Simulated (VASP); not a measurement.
These are PBE GGA, VASP's PBE PAW potentials (set 64) (plane waves; VASP) values and carry that method's errors.

VASP ran on this input.

INCAR:
```
LCHARG = .False.
LASPH = .True.   # aspherical one-centre terms
IBRION = 2
EDIFF = 1E-6   # SCF stop (eV)
ALGO = Normal   # blocked Davidson
SYSTEM = AlSb
LWAVE = .False.
ENCUT = 520   # plane-wave cut-off (eV)
ISIF = 3   # ions, shape and volume
GGA = PE
NSW = 60   # most ionic steps
ISMEAR = 0   # Gaussian
LMAXMIX = 4   # l cut-off of mixed one-centre charges
SIGMA = 0.05
PREC = Accurate
LREAL = .False.
NELM = 100
EDIFFG = -0.01   # ionic stop
```

POSCAR:
```
AlSb
1
    0.0000000000     3.1159988105     3.1159988105
    3.1159988105    -0.0000000000     3.1159988105
    3.1159988105     3.1159988105     0.0000000000
Al Sb
1 1
Direct
  0.0000000000   0.0000000000   0.0000000000
  0.2500000000   0.2500000000   0.2500000000
```

File KPOINTS:
```
Automatic mesh
0
Gamma
7 7 7
0 0 0
```

POTCAR, in this order: Al Sb (PBE.64 set). Program: vasp_std.

### Question
What will the output report for the number of irreducible k-points (NKPTS), largest plane-wave count, number of space-group operations, FFT grid (NGX, NGY, NGZ)?

### Answer

- number of irreducible k-points (NKPTS): 20
- largest plane-wave count: 1647
- number of space-group operations: 24
- FFT grid (NGX, NGY, NGZ): 36 × 36 × 36

The compound is AlSb in the zinc blende structure. It was relaxed first. The start is the result of an earlier pass.
